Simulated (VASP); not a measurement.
Calculation: LDA (Ceperley-Alder, Perdew-Zunger) with spin-orbit coupling, VASP's LDA PAW potentials (set 64) (plane waves; VASP).

A VASP calculation is set up with these files.

File KPOINTS_OPT:
```
k-points along high-symmetry lines
5
Line-mode
Reciprocal
  0.000000   0.000000   0.000000 ! GAMMA
  0.500000   0.000000   0.000000 ! M

  0.500000   0.000000   0.000000 ! M
  0.333333   0.333333   0.000000 ! K

  0.333333   0.333333   0.000000 ! K
  0.000000   0.000000   0.000000 ! GAMMA

  0.000000   0.000000   0.000000 ! GAMMA
  0.000000   0.000000   0.500000 ! A

  0.000000   0.000000   0.500000 ! A
  0.500000   0.000000   0.500000 ! L

  0.500000   0.000000   0.500000 ! L
  0.333333   0.333333   0.500000 ! H

  0.333333   0.333333   0.500000 ! H
  0.000000   0.000000   0.500000 ! A

  0.500000   0.000000   0.500000 ! L
  0.500000   0.000000   0.000000 ! M

  0.333333   0.333333   0.500000 ! H
  0.333333   0.333333   0.000000 ! K
```

KPOINTS:
```
Automatic mesh
0
Gamma
8 8 7
0 0 0
```

**INCAR**
```
! general
SYSTEM      =  YGa2
PREC        =  Accurate
ENCUT       =  400
LREAL       =  F
LASPH       =  T

! electronic loop
EDIFF       =  1E-6
NELM        =  100
ALGO        =  Normal
LMAXMIX     =  4

! smearing
ISMEAR      =  0
SIGMA       =  0.05

! functional
GGA_COMPAT  =  F

! spin
MAGMOM      =  9*0
LSORBIT     =  T

! output
LWAVE       =  F
LCHARG      =  F
```

POSCAR:
```
YGa2
1
    4.1137764940     0.0000000000     0.0000000000
   -2.0568882470     3.5626348311    -0.0000000000
   -0.0000000000     0.0000000000     3.9939272760
Ga Y
2 1
Direct
  0.3333330000   0.6666670000   0.5000000000
  0.6666670000   0.3333330000   0.5000000000
  0.0000000000   0.0000000000   1.0000000000
```

POTCAR, in this order: Ga_d Y_sv (LDA.64 set). Program: vasp_ncl.

Output

### OSZICAR
```
       N       E                     dE             d eps       ncg     rms          rms(c)
DAV:   1     0.315211744655E+03    0.31521E+03   -0.15231E+04  3604   0.241E+03
DAV:   2     0.278756041327E+02   -0.28734E+03   -0.28110E+03  3680   0.582E+02
DAV:   3    -0.139689300386E+02   -0.41845E+02   -0.40876E+02  4040   0.176E+02
DAV:   4    -0.171736567199E+02   -0.32047E+01   -0.31831E+01  5344   0.401E+01
DAV:   5    -0.173236940759E+02   -0.15004E+00   -0.14952E+00  5280   0.717E+00    0.275E+01
DAV:   6    -0.165870375239E+02    0.73666E+00   -0.12690E+00  4616   0.790E+00    0.185E+01
DAV:   7    -0.164874573636E+02    0.99580E-01   -0.14926E+00  5236   0.758E+00    0.591E+00
DAV:   8    -0.164679851448E+02    0.19472E-01   -0.13163E-01  4188   0.215E+00    0.207E+00
DAV:   9    -0.164587808815E+02    0.92043E-02   -0.13384E-01  4240   0.212E+00    0.775E-01
DAV:  10    -0.164573759156E+02    0.14050E-02   -0.27083E-02  4192   0.858E-01    0.356E-01
DAV:  11    -0.164570452031E+02    0.33071E-03   -0.16808E-03  5048   0.266E-01    0.247E-01
DAV:  12    -0.164569923189E+02    0.52884E-04   -0.63617E-04  4696   0.111E-01    0.412E-02
DAV:  13    -0.164569949666E+02   -0.26478E-05   -0.30886E-05  4692   0.385E-02    0.291E-02
DAV:  14    -0.164569946749E+02    0.29166E-06   -0.46086E-06  3848   0.139E-02
   1 F= -.16456995E+02 E0= -.16454935E+02  d E =-.412016E-02  mag=     0.0000    -0.0000     0.0000
       N       E                     dE             ncg
       N       E                     dE             ncg
```

**OUTCAR**
```
------------------------ aborting loop because EDIFF is reached ----------------------------------------
  FORCE on cell =-STRESS in cart. coord.  units (eV):
  Direction    XX          YY          ZZ          XY          YZ          ZX
  --------------------------------------------------------------------------------------
  Total        0.0461531      0.0461531      0.1089694      0.0000000      0.0000000      0.0000000
  in kB        1.2632804      1.2632803      2.9826557      0.0000000      0.0000000      0.0000000
  external PRESSURE =       1.8364054 kB  Pullay stress =       0.0000000 kB
  volume of cell :       58.53
      direct lattice vectors                 reciprocal lattice vectors
     4.113776494  0.000000000  0.000000000     0.243085642  0.140345565  0.000000000
    -2.056888247  3.562634831  0.000000000     0.000000000  0.280691131  0.000000000
     0.000000000  0.000000000  3.993927276     0.000000000  0.000000000  0.250380122
  FREE ENERGIE OF THE ION-ELECTRON SYSTEM (eV)
  ---------------------------------------------------
  free  energy   TOTEN  =       -16.4569946749 eV

  energy  without entropy=      -16.4528745169  energy(sigma->0) =      -16.45493460

 Ion:    1  E_soc:     -0.0142420

 Ion:    2  E_soc:     -0.0142420

 Ion:    3  E_soc:     -0.1028783
```
(Selected blocks of OUTCAR.)

The structure comes from a measured YGa2 entry (P6/mmm) of the Crystallography Open Database, whose conditions weren't checked. It was relaxed first, which changed the volume by -8 %.
